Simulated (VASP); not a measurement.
Output of a VASP run:

File OSZICAR:
```
...
       N       E                     dE             d eps       ncg     rms          rms(c)
DAV:   1    -0.161207306743E+02   -0.36737E-01   -0.37332E+00   896   0.102E+01    0.132E+00
DAV:   2    -0.161273104173E+02   -0.65797E-02   -0.14989E-01  1096   0.243E+00    0.630E-01
DAV:   3    -0.161265567314E+02    0.75369E-03   -0.37133E-03  1376   0.401E-01    0.389E-01
DAV:   4    -0.161263985273E+02    0.15820E-03   -0.18670E-03  1096   0.267E-01    0.598E-02
DAV:   5    -0.161263793893E+02    0.19138E-04   -0.18569E-04  1112   0.892E-02    0.484E-02
DAV:   6    -0.161263759227E+02    0.34667E-05   -0.41696E-05  1112   0.392E-02    0.204E-02
DAV:   7    -0.161263749146E+02    0.10081E-05   -0.72167E-06  1112   0.167E-02    0.794E-03
DAV:   8    -0.161263748811E+02    0.33493E-07   -0.22437E-07  1008   0.323E-03
   2 F= -.16126375E+02 E0= -.16126375E+02  d E =-.423810E-01
       N       E                     dE             d eps       ncg     rms          rms(c)
DAV:   1    -0.161316681168E+02   -0.52932E-02   -0.18045E+00   896   0.709E+00    0.929E-01
DAV:   2    -0.161350957514E+02   -0.34276E-02   -0.73817E-02  1088   0.169E+00    0.421E-01
DAV:   3    -0.161347512685E+02    0.34448E-03   -0.17018E-03  1376   0.274E-01    0.257E-01
DAV:   4    -0.161346643806E+02    0.86888E-04   -0.99339E-04  1088   0.193E-01    0.392E-02
DAV:   5    -0.161346543391E+02    0.10041E-04   -0.10006E-04  1080   0.655E-02    0.321E-02
DAV:   6    -0.161346522052E+02    0.21339E-05   -0.26023E-05  1112   0.301E-02    0.148E-02
DAV:   7    -0.161346516325E+02    0.57276E-06   -0.41015E-06  1104   0.127E-02    0.544E-03
DAV:   8    -0.161346516171E+02    0.15375E-07   -0.90372E-08   640   0.229E-03
   3 F= -.16134652E+02 E0= -.16134652E+02  d E =-.506577E-01
       N       E                     dE             d eps       ncg     rms          rms(c)
DAV:   1    -0.161494981846E+02   -0.14847E-01   -0.69271E-01   896   0.671E+00    0.663E-01
DAV:   2    -0.161397969032E+02    0.97013E-02   -0.44551E-02  1088   0.139E+00    0.352E-01
DAV:   3    -0.161383970862E+02    0.13998E-02   -0.33111E-03  1224   0.406E-01    0.142E-01
DAV:   4    -0.161380095227E+02    0.38756E-03   -0.89353E-04  1216   0.224E-01    0.488E-02
DAV:   5    -0.161379985364E+02    0.10986E-04   -0.10345E-04  1136   0.695E-02    0.202E-02
DAV:   6    -0.161379996211E+02   -0.10847E-05   -0.10394E-05  1160   0.209E-02    0.942E-03
DAV:   7    -0.161380002823E+02   -0.66120E-06   -0.24129E-06  1160   0.104E-02    0.317E-03
DAV:   8    -0.161380003683E+02   -0.85989E-07   -0.10742E-07   664   0.292E-03
   4 F= -.16138000E+02 E0= -.16138000E+02  d E =-.334875E-02
       N       E                     dE             d eps       ncg     rms          rms(c)
DAV:   1    -0.161416954838E+02   -0.36952E-02   -0.19817E-01   896   0.359E+00    0.356E-01
DAV:   2    -0.161389371875E+02    0.27583E-02   -0.12725E-02  1096   0.744E-01    0.189E-01
DAV:   3    -0.161385371206E+02    0.40007E-03   -0.94822E-04  1232   0.215E-01    0.765E-02
DAV:   4    -0.161384261895E+02    0.11093E-03   -0.25801E-04  1208   0.120E-01    0.257E-02
DAV:   5    -0.161384232093E+02    0.29803E-05   -0.29696E-05  1136   0.369E-02    0.108E-02
DAV:   6    -0.161384235145E+02   -0.30521E-06   -0.29770E-06  1168   0.113E-02    0.503E-03
DAV:   7    -0.161384236874E+02   -0.17297E-06   -0.71069E-07  1120   0.560E-03    0.170E-03
DAV:   8    -0.161384237182E+02   -0.30776E-07   -0.31974E-08   552   0.159E-03
   5 F= -.16138424E+02 E0= -.16138424E+02  d E =-.377210E-02
```

File OUTCAR:
```
------------------------ aborting loop because EDIFF is reached ----------------------------------------
  FORCE on cell =-STRESS in cart. coord.  units (eV):
  Direction    XX          YY          ZZ          XY          YZ          ZX
  --------------------------------------------------------------------------------------
  Total        0.9229101      0.9229101      0.9336790      0.0000000     -0.0000000      0.0000000
  in kB       23.3063719     23.3063723     23.5783223      0.0000000     -0.0000000      0.0000000
  external PRESSURE =      23.3970222 kB  Pullay stress =       0.0000000 kB
  volume of cell :       63.44
      direct lattice vectors                 reciprocal lattice vectors
     1.807565175 -3.130794748  0.000000000     0.276615199 -0.159703858 -0.000000000
     1.807565175  3.130794748  0.000000000     0.276615199  0.159703858  0.000000000
    -0.000000000 -0.000000000  5.605530619    -0.000000000  0.000000000  0.178395244
 POSITION                                       TOTAL-FORCE (eV/Angst)
 -----------------------------------------------------------------------------------
     -0.00000     -0.00000      5.60553         0.000000     -0.000000      0.000000
      1.80757      1.04360      1.46795        -0.000000      0.000000     -0.001566
      1.80757     -1.04360      4.13758        -0.000000     -0.000000      0.001566
 -----------------------------------------------------------------------------------
    total drift:                               -0.000000      0.000000      0.000000
  FREE ENERGIE OF THE ION-ELECTRON SYSTEM (eV)
  ---------------------------------------------------
  free  energy   TOTEN  =       -16.1384237182 eV

  energy  without entropy=      -16.1384237182  energy(sigma->0) =      -16.13842372

 reached required accuracy - stopping structural energy minimisation
```
(Selected blocks of OUTCAR.)

**POSCAR**
```
ZrS2
1
    1.7914370438    -3.1028600001     0.0000000000
    1.7914370438     3.1028600001     0.0000000000
    0.0000000000     0.0000000000     5.7069170461
Zr S
1 2
Direct
  0.0000000000   0.0000000000   0.0000000000
  0.3333330000   0.6666670000   0.2501099565
  0.6666670000   0.3333330000   0.7498900435
```

Task: Reconstruct the remaining input files.

Result: Several could match; the one computed here: the input of the run itself, optB86b-vdW, plane waves, VASP's PBE PAW potentials (set 64).

KPOINTS:
```
Automatic mesh
0
Gamma
7 7 4
0 0 0
```

**INCAR**
```
SYSTEM = ZrS2
PREC = Accurate; ENCUT = 520; LREAL = .FALSE.
LASPH = .TRUE.
EDIFF = 1E-7; NELM = 100; ALGO = Normal
LMAXMIX = 4
ISMEAR = 0; SIGMA = 0.05
GGA = MK; LUSE_VDW = .TRUE.; AGGAC = 0.0
PARAM1 = 0.1234; PARAM2 = 1.0
IBRION = 2; NSW = 30; ISIF = 4
EDIFFG = -0.01
LWAVE = .FALSE.; LCHARG = .FALSE.
```

POTCAR, in this order: Zr_sv S (PBE.64 set). Program: vasp_std.

The compound is ZrS2 in the 1T layered structure. This cell is one point of a volume scan, at 0.94 of the reference volume. Symmetry was kept, so distortions that lower it aren't found.
